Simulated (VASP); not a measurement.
These are PBE GGA, VASP's PBE PAW potentials (set 64) (plane waves; VASP) values and carry that method's errors.

Input for VASP

**INCAR**
```
SYSTEM = Ta
PREC = Accurate
ENCUT = 520
EDIFF = 1E-7
NELM = 100
ALGO = Normal
LREAL = .FALSE.
LASPH = .TRUE.
ISMEAR = 0
SIGMA = 0.05
GGA = PE
LMAXMIX = 6
LWAVE = .FALSE.
LCHARG = .FALSE.
LORBIT = 11
ICHARG = 11
```

### POSCAR
```
Ta
1
   -1.6598380484     1.6598380484     1.6598380484
    1.6598380484    -1.6598380484     1.6598380484
    1.6598380484     1.6598380484    -1.6598380484
Ta
1
Direct
  0.0000000000   0.0000000000   0.0000000000
```

### KPOINTS
```
k-points along high-symmetry lines
15
Line-mode
Reciprocal
  0.000000   0.000000   0.000000 ! GAMMA
  0.500000  -0.500000   0.500000 ! H

  0.500000  -0.500000   0.500000 ! H
  0.000000  -0.000000   0.500000 ! N

  0.000000  -0.000000   0.500000 ! N
  0.000000   0.000000   0.000000 ! GAMMA

  0.000000   0.000000   0.000000 ! GAMMA
  0.250000   0.250000   0.250000 ! P

  0.250000   0.250000   0.250000 ! P
  0.500000  -0.500000   0.500000 ! H

  0.250000   0.250000   0.250000 ! P
  0.000000  -0.000000   0.500000 ! N
```

POTCAR, in this order: Ta_pv (PBE.64 set). Program: vasp_std. Read from the step before: CHGCAR.

Output of the run:

**OSZICAR**
```
       N       E                     dE             d eps       ncg     rms          rms(c)
DAV:   1     0.462255328452E+02    0.46226E+02   -0.65998E+03  1620   0.116E+03
DAV:   2    -0.117469927531E+02   -0.57973E+02   -0.56893E+02  2060   0.243E+02
DAV:   3    -0.124389270444E+02   -0.69193E+00   -0.67284E+00  1988   0.266E+01
DAV:   4    -0.124459670837E+02   -0.70400E-02   -0.68755E-02  1925   0.170E+00
DAV:   5    -0.124460451645E+02   -0.78081E-04   -0.77743E-04  1904   0.132E-01
DAV:   6    -0.124460472672E+02   -0.21027E-05   -0.21020E-05  2021   0.141E-02
DAV:   7    -0.124460473326E+02   -0.65403E-07   -0.65314E-07  1794   0.177E-03
   1 F= -.12446047E+02 E0= -.12443466E+02  d E =-.516309E-02
```

### OUTCAR
```
 val. band max:        6.0561638746   @ k =   0.0000   0.0000   0.0357

 cond. band min:       6.0760998416   @ k =   0.0357  -0.0357   0.0357



 k-point     1 :       0.0000    0.0000    0.0000
  band No.  band energies     occupation
      1     -27.7767      2.00000
      2     -27.7767      2.00000
      3     -27.7767      2.00000
      4      -2.4948      2.00000
      5       6.0932      0.31454
      6       6.0932      0.31453
      7       6.0932      0.31453
      8       9.3122      0.00000
      9       9.3122      0.00000

 k-point     2 :       0.0357   -0.0357    0.0357
  band No.  band energies     occupation
      1     -27.7977      2.00000
      2     -27.7860      2.00000
      3     -27.7860      2.00000
      4      -2.3822      2.00000
      5       6.0761      0.60111
      6       6.0761      0.60110
      7       6.1464      0.01204
      8       9.1214      0.00000
      9       9.3764      0.00000

 k-point     3 :       0.0714   -0.0714    0.0714
  band No.  band energies     occupation
      1     -27.8578      2.00000
      2     -27.8138      2.00000
      3     -27.8138      2.00000
      4      -2.0513      2.00000
      5       6.0359      1.46059
      6       6.0359      1.46058
      7       6.3050      0.00000
      8       8.5996      0.00000
      9       9.5602      0.00000

 k-point     4 :       0.1071   -0.1071    0.1071
  band No.  band energies     occupation
      1     -27.9487      2.00000
      2     -27.8587      2.00000
      3     -27.8587      2.00000
      4      -1.5226      2.00000
      5       6.0018      1.88543
      6       6.0018      1.88543
      7       6.5665      0.00000
      8       7.8590      0.00000
      9       9.8356      0.00000

 k-point     5 :       0.1429   -0.1429    0.1429
  band No.  band energies     occupation
      1     -28.0584      2.00000
      2     -27.9188      2.00000
      3     -27.9188      2.00000
      4      -0.8296      2.00000
...
```

The density is held fixed in this step, so its total energy and stress have no physical meaning. The Fermi level behind the occupations and the printed band edges comes from the k-points of the path alone, not from a full mesh. Ta is a metal, and the small distance between those edges is no band gap. Unless said otherwise, spin-orbit coupling is left out, though it shifts the bands of the heavy elements here.

The compound is Ta in the bcc structure. It was relaxed first.
